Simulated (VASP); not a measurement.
# LiLa3Mg3 in VASP: single point with PBEsol

Aim: the single point of LiLa3Mg3 with PBEsol.

Program: VASP 6.6.1. These are calculated values, not measurements. Logs are shortened: lines on timing, memory, paths and dates and some standing lists are left out, and cuts for length are marked.

### Step 1. The cell of the first run

The cell holds a slab with vacuum, 7 atoms: a = 3.906 Å, b = 5.523 Å, c = 24.523 Å, α = 90.00°, β = 90.00°, γ = 90.00°.

### Step 2. Single point, PBEsol

The input, INCAR:

```
PREC = Accurate
ENCUT = 520
EDIFF = 1E-6
ISMEAR = 0
SIGMA = 0.1
LREAL = F
LASPH = T
NELM = 100
ALGO = Normal
ISIF = 2
LWAVE = F
LCHARG = F
LDIPOL = T
IDIPOL = 3
DIPOL = 0.5 0.5 0.488
GGA = PS
NBANDS = 30
```

The input, KPOINTS:

```
Automatic mesh
0
Gamma
  7 5 1
```

The input, POSCAR:

```
LiLa3Mg3
1.0
    3.9055988391      0.0000000000      0.0000000000
    0.0000000000      5.5233508475      0.0000000000
    0.0000000000      0.0000000000     24.5233508475
La Mg Li
3 3 1
Direct
    0.0000000000      0.5000000000      0.3466084244
    0.0000000000      0.0000000000      0.4570439879
    0.0000000000      0.5000000000      0.5638288370
    0.5000000000      0.0000000000      0.3466084244
    0.5000000000      0.5000000000      0.4552723352
    0.5000000000      0.0000000000      0.5678825376
    1.0000000000      0.2500000000      0.6779946429
```

Potentials or basis: VASP PAW PBE potentials, release 64 (La, Mg, Li_sv).

The run is started by

```bash
> cat potpaw_PBE.64/La/POTCAR potpaw_PBE.64/Mg/POTCAR potpaw_PBE.64/Li_sv/POTCAR > POTCAR
> mpirun -np 1 vasp_std > vasp.out
```

OUTCAR:

```text
PREC = Accurate
   ENCUT = 520
   EDIFF = 1E-6
   ISMEAR = 0
   LREAL = F
   LASPH = T
   NELM = 100
   ISIF = 2
   GGA = PS

 ion  position               nearest neighbor table
   1  0.000  0.500  0.347-   5 3.30   5 3.30   4 3.38   4 3.38   4 3.38   4 3.38
   2  0.000  0.000  0.457-   4 3.34   4 3.34   6 3.35   6 3.35   5 3.38   5 3.38   5 3.38   5 3.38

   3  0.000  0.500  0.564-   7 3.12   5 3.30   5 3.30   6 3.38   6 3.38   6 3.38   6 3.38
   4  0.500  0.000  0.347-   2 3.34   2 3.34   1 3.38   1 3.38   1 3.38   1 3.38
   5  0.500  0.500  0.455-   3 3.30   3 3.30   1 3.30   1 3.30   2 3.38   2 3.38   2 3.38   2 3.38

   6  0.500  0.000  0.568-   2 3.35   2 3.35   3 3.38   3 3.38   3 3.38   3 3.38
   7  0.000  0.250  0.678-   3 3.12

  LATTYP: Found a simple orthorhombic cell.
 ALAT       =     3.9055988391
 B/A-ratio  =     1.4142135624
 C/A-ratio  =     6.2790245127

  Lattice vectors:

 A1 = (   3.9055988391,   0.0000000000,   0.0000000000)
 A2 = (   0.0000000000,   5.5233508475,   0.0000000000)
 A3 = (   0.0000000000,   0.0000000000,  24.5233508475)

Analysis of symmetry for initial positions (statically):
=====================================================================
 Subroutine PRICEL returns:
 Original cell was already a primitive cell.

 Routine SETGRP: Setting up the symmetry group for a
 simple orthorhombic supercell.

 Subroutine GETGRP returns: Found  2 space group operations
 (whereof  2 operations were pure point group operations)
 out of a pool of  8 trial point group operations.

The static configuration has the point symmetry C_1h.

Analysis of symmetry for dynamics (positions and initial velocities):
=====================================================================
 Subroutine PRICEL returns:
 Original cell was already a primitive cell.

 Routine SETGRP: Setting up the symmetry group for a
 simple orthorhombic supercell.

 Subroutine GETGRP returns: Found  2 space group operations
 (whereof  2 operations were pure point group operations)
 out of a pool of  8 trial point group operations.

The dynamic configuration has the point symmetry C_1h.

 Subroutine INISYM returns: Found  2 space group operations
 (whereof  2 operations are pure point group operations),
 and found     1 'primitive' translations

----------------------------------------------------------------------------------------

                                     Primitive cell

  volume of cell :     529.0175

  direct lattice vectors                    reciprocal lattice vectors
     3.905598839  0.000000000  0.000000000     0.256042682  0.000000000  0.000000000
     0.000000000  5.523350847  0.000000000     0.000000000  0.181049516  0.000000000
     0.000000000  0.000000000 24.523350848     0.000000000  0.000000000  0.040777462

  length of vectors
     3.905598839  5.523350847 24.523350848     0.256042682  0.181049516  0.040777462

  position of ions in fractional coordinates (direct lattice)
     0.000000000  0.500000000  0.346608424
     0.000000000  0.000000000  0.457043988
     0.000000000  0.500000000  0.563828837
     0.500000000  0.000000000  0.346608424
     0.500000000  0.500000000  0.455272335
     0.500000000  0.000000000  0.567882538
     0.000000000  0.250000000  0.677994643

  ion indices of the primitive-cell ions
   primitive index   ion index
                 1           1
                 2           2
                 3           3
                 4           4
                 5           5
                 6           6
                 7           7

----------------------------------------------------------------------------------------

 KPOINTS: Automatic mesh

Automatic generation of k-mesh.
 Grid dimensions read from file:
 generate k-points for:    7    5    1

 Generating k-lattice:

  Cartesian coordinates                     Fractional coordinates (reciprocal lattice)
     0.036577526  0.000000000  0.000000000     0.142857143  0.000000000  0.000000000
     0.000000000  0.036209903  0.000000000     0.000000000  0.200000000  0.000000000
     0.000000000  0.000000000  0.040777462     0.000000000  0.000000000  1.000000000

  Length of vectors
     0.036577526  0.036209903  0.040777462

  Shift w.r.t. Gamma in fractional coordinates (k-lattice)
     0.000000000  0.000000000  0.000000000

 Subroutine IBZKPT returns following result:
 ===========================================

 Found     12 irreducible k-points:

 Following reciprocal coordinates:
            Coordinates               Weight
  0.000000  0.000000  0.000000      1.000000
  0.142857  0.000000  0.000000      2.000000
  0.285714  0.000000  0.000000      2.000000
  0.428571  0.000000  0.000000      2.000000
  0.000000  0.200000  0.000000      2.000000
  0.142857  0.200000  0.000000      4.000000
  0.285714  0.200000  0.000000      4.000000
  0.428571  0.200000  0.000000      4.000000
  0.000000  0.400000  0.000000      2.000000
  0.142857  0.400000  0.000000      4.000000
  0.285714  0.400000  0.000000      4.000000
  0.428571  0.400000  0.000000      4.000000
   k-points           NKPTS =     12   k-points in BZ     NKDIM =     12   number of bands    NBANDS=     30
   number of dos      NEDOS =    301   number of ions     NIONS =      7
   total plane-waves  NPLWV = 241920
   dimension x,y,z NGX =    30 NGY =   42 NGZ =  192
   dimension x,y,z NGXF=    60 NGYF=   84 NGZF=  384
   ions per type =               3   3   1
   NGX,Y,Z   is equivalent  to a cutoff of  12.77, 12.64, 13.02 a.u.
   NGXF,Y,Z  is equivalent  to a cutoff of  25.54, 25.28, 26.03 a.u.
 SYSTEM =  unknown system
   PREC   = accura    normal or accurate (medium, high low for compatibility)
   ISTART =      0    job   : 0-new  1-cont  2-samecut
   ICHARG =      2    charge: 1-file 2-atom 10-const
   ISPIN  =      1    spin polarized calculation?
   LNONCOLLINEAR =      F non collinear calculations
   LSORBIT =      F    spin-orbit coupling
   LASPH  =      T    aspherical Exc in radial PAW
   ENCUT  =  520.0 eV  38.22 Ry    6.18 a.u.   7.26 10.27 45.60*2*pi/ulx,y,z
   NELM   =    100;   NELMIN=  2; NELMDL= -5     # of ELM steps
   EDIFF  = 0.1E-05   stopping-criterion for ELM
   LREAL  =      F    real-space projection
   EDIFFG = 0.1E-04   stopping-criterion for IOM
   NSW    =      0    number of steps for IOM
   IBRION =     -1    ionic relax: 0-MD 1-quasi-New 2-CG
   NFREE  =      0    steps in history (QN), initial steepest desc. (CG)
   ISIF   =      2    stress and relaxation
   ISYM   =      2    0-nonsym 1-usesym 2-fastsym
   POTIM  = 0.5000    time-step for ionic-motion
   TEBEG  =    0.0;   TEEND  =   0.0 temperature during run
   PSTRESS=    0.0 pullay stress
   NELECT =      42.0000    total number of electrons
   NUPDOWN=      -1.0000    fix difference up-down
   EMIN   =  10.00;   EMAX   =-10.00  energy-range for DOS
   EFERMI =   0.00;   METHOD = LEGACY
   ISMEAR =     0;   SIGMA  =   0.10  broadening in eV -4-tet -1-fermi 0-gaus
   EFERMI_NEDOS =   21; number of points for ismear=-14 and -15
   IALGO  =     38    algorithm
   IMIX   =      4    mixing-type and parameters
     AMIX     =   0.40;   BMIX     =  1.00
     AMIX_MAG =   1.60;   BMIX_MAG =  1.00
  volume/ion in A,a.u.               =      75.57       510.00
  Fermi-wavevector in a.u.,A,eV,Ry     =   0.703614  1.329638  6.735875  0.495073
  Thomas-Fermi vector in A             =   1.788633
   LORBIT       =      0    0 simple, 1 ext, 2 COOP (PROOUT), +10 PAW based schemes
   GGA     = PS    functional components
   LHFCALC =     F    Hartree Fock is set to
   AEXX    =    0.0000 exact exchange contribution
   IVDW    =     0    specifies the selected vdW correction
   LEPSILON=     F    determine dielectric tensor
   LRPA    =     F    only Hartree local field effects (RPA)
 non-spin polarized calculation
 Gauss-broadening in eV      SIGMA  =   0.10
  energy-cutoff  :      520.00
  volume of cell :      529.02
 maximum number of plane-waves:     14271
 NGX is ok and might be reduce to    30
   NGX = 15   NGY = 21   NGZ = 91

 dipolmoment           0.000000      0.000000      0.167877 electrons x Angstroem

 number of electron      41.9999994 magnetization

 dipolmoment           0.000000      0.000000     -0.065138 electrons x Angstroem

 Free energy of the ion-electron system (eV)
  ---------------------------------------------------
  ext. energy  EPLUGINS =         0.00000000
  ---------------------------------------------------
  free energy    TOTEN  =       -21.17256121 eV

  energy without entropy =      -21.15458748  energy(sigma->0) =      -21.16357434

 E-fermi :   0.1946     XC(G=0):  -4.2613

 val. band max:        0.1572889380   @ k =   0.0000   0.4000   0.0000
 cond. band min:       0.2373890727   @ k =   0.0000   0.4000   0.0000
 fundamental gap:      0.0801001347
 Fermi energy:         0.1946463136

 k-point     1 :       0.0000    0.0000    0.0000
  band No.  band energies     occupation
      1     -47.2770      2.00000
      2     -33.0335      2.00000
      3     -32.8403      2.00000
      4     -32.4964      2.00000
      5     -16.8194      2.00000
      6     -16.7550      2.00000
[... 22 lines left out ...]
     29       1.6227      0.00000
     30       1.6372      0.00000

 k-point     2 :       0.1429    0.0000    0.0000
  band No.  band energies     occupation
      1     -47.2770      2.00000
      2     -33.0261      2.00000
      3     -32.8328      2.00000
      4     -32.4887      2.00000
      5     -16.8072      2.00000
      6     -16.7421      2.00000
[... 22 lines left out ...]
     29       1.5285      0.00000
     30       1.6245      0.00000

 k-point     3 :       0.2857    0.0000    0.0000
  band No.  band energies     occupation
      1     -47.2768      2.00000
      2     -33.0095      2.00000
      3     -32.8161      2.00000
      4     -32.4713      2.00000
      5     -16.7797      2.00000
      6     -16.7129      2.00000
[... 22 lines left out ...]
     29       1.5114      0.00000
     30       1.6006      0.00000

 k-point     4 :       0.4286    0.0000    0.0000
  band No.  band energies     occupation
      1     -47.2767      2.00000
      2     -32.9960      2.00000
      3     -32.8025      2.00000
      4     -32.4572      2.00000
      5     -16.8736      2.00000
      6     -16.7566      2.00000
[... 22 lines left out ...]
     29       1.5838      0.00000
     30       1.6032      0.00000

 k-point     5 :       0.0000    0.2000    0.0000
  band No.  band energies     occupation
      1     -47.2770      2.00000
      2     -33.0330      2.00000
      3     -32.8394      2.00000
      4     -32.4973      2.00000
      5     -16.8300      2.00000
      6     -16.7742      2.00000
[... 22 lines left out ...]
     29       1.5824      0.00000
     30       1.6288      0.00000
[... 130 lines left out ...]
     29       1.5342      0.00000
     30       1.5641      0.00000

 k-point    10 :       0.1429    0.4000    0.0000
  band No.  band energies     occupation
      1     -47.2769      2.00000
      2     -33.0249      2.00000
      3     -32.8306      2.00000
      4     -32.4912      2.00000
      5     -16.8354      2.00000
      6     -16.7858      2.00000
[... 22 lines left out ...]
     29       1.4416      0.00000
     30       1.5501      0.00000

 k-point    11 :       0.2857    0.4000    0.0000
  band No.  band energies     occupation
      1     -47.2768      2.00000
      2     -33.0084      2.00000
      3     -32.8139      2.00000
      4     -32.4738      2.00000
      5     -16.8050      2.00000
      6     -16.7520      2.00000
[... 22 lines left out ...]
     29       1.5173      0.00000
     30       1.5322      0.00000

 k-point    12 :       0.4286    0.4000    0.0000
  band No.  band energies     occupation
      1     -47.2768      2.00000
      2     -32.9950      2.00000
      3     -32.8005      2.00000
      4     -32.4598      2.00000
      5     -16.8651      2.00000
      6     -16.7797      2.00000
[... 22 lines left out ...]
     29       1.5508      0.00000
     30       1.5967      0.00000

------------------------ aborting loop because EDIFF is reached ----------------------------------------

 vacuum level on the upper side and lower side of the slab       (xc-potential included)        -0.438         0.125

  FORCE on cell =-STRESS in cart. coord.  units (eV):
  Direction    XX          YY          ZZ          XY          YZ          ZX
  --------------------------------------------------------------------------------------
  -------------------------------------------------------------------------------------
  Total       -2.2797001     -0.5534862      0.1901992      0.0000000     -0.9275225      0.0000000
  in kB       -6.9042772     -1.6762828      0.5760353      0.0000000     -2.8090856      0.0000000
  external PRESSURE =      -2.6681749 kB  Pullay stress =       0.0000000 kB

 VOLUME and BASIS-vectors are now :
 -----------------------------------------------------------------------------
  energy-cutoff  :      520.00
  volume of cell :      529.02
      direct lattice vectors                 reciprocal lattice vectors
     3.905598839  0.000000000  0.000000000     0.256042682  0.000000000  0.000000000
     0.000000000  5.523350847  0.000000000     0.000000000  0.181049516  0.000000000
     0.000000000  0.000000000 24.523350848     0.000000000  0.000000000  0.040777462

 POSITION                                       TOTAL-FORCE (eV/Angst)
 -----------------------------------------------------------------------------------
      0.00000      2.76168      8.50000         0.000000      0.002914     -0.060466
      0.00000      0.00000     11.20825         0.000000     -0.021397      0.099311
      0.00000      2.76168     13.82697         0.000000      0.155208     -0.325474
      1.95280      0.00000      8.50000         0.000000      0.001325     -0.015167
      1.95280      2.76168     11.16480         0.000000     -0.002700      0.003247
      1.95280      0.00000     13.92638         0.000000      0.218336      0.280576
      0.00000      1.38084     16.62670         0.000000     -0.353686      0.017972
 -----------------------------------------------------------------------------------
    total drift:                                0.000000      0.000119     -0.001462

  FREE ENERGIE OF THE ION-ELECTRON SYSTEM (eV)
  ---------------------------------------------------
  free  energy   TOTEN  =       -21.1725612056 eV

  energy  without entropy=      -21.1545874812  energy(sigma->0) =      -21.16357434

 vacuum level on the upper side and lower side of the slab         2.740         3.321
```

Run time: 6.5 min. Hardware: 1 thread of Intel Xeon 6975P-C (Granite Rapids), shared host; peak memory 0.64 GiB.

Results:

```yaml
Free_energy: -21.1726 eV
Largest_force: 0.361 eV/Å
Band_gap_on_the_k_mesh: zero (bands 21 and 22 overlap by 0.47 eV)
```

Forces in eV/Å, atoms in the order of the input:
```
La   0.000  0.003 -0.060
La   0.000 -0.021  0.099
La   0.000  0.155 -0.325
Mg   0.000  0.001 -0.015
Mg   0.000 -0.003  0.003
Mg   0.000  0.218  0.281
Li   0.000 -0.354  0.018
```

Levels at points of the mesh, in eV from the Fermi level:
| k point | band 19 | band 20 | band 21 | band 22 | band 23 | band 24 |
| --- | --- | --- | --- | --- | --- | --- |
| (0.00, 0.00, 0.00) | -0.51 | -0.44 | -0.39 | 0.29 | 0.52 | 0.89 |

Caveat: the cutoff is under 1.25 times the usual one of these potentials, so pressure, stress and relaxed cells hold a basis-set (Pulay) error; the PAW data sets were made with another functional, which shifts forces and pressure a little; spin-orbit coupling is left out, which moves the levels of the heavy elements.
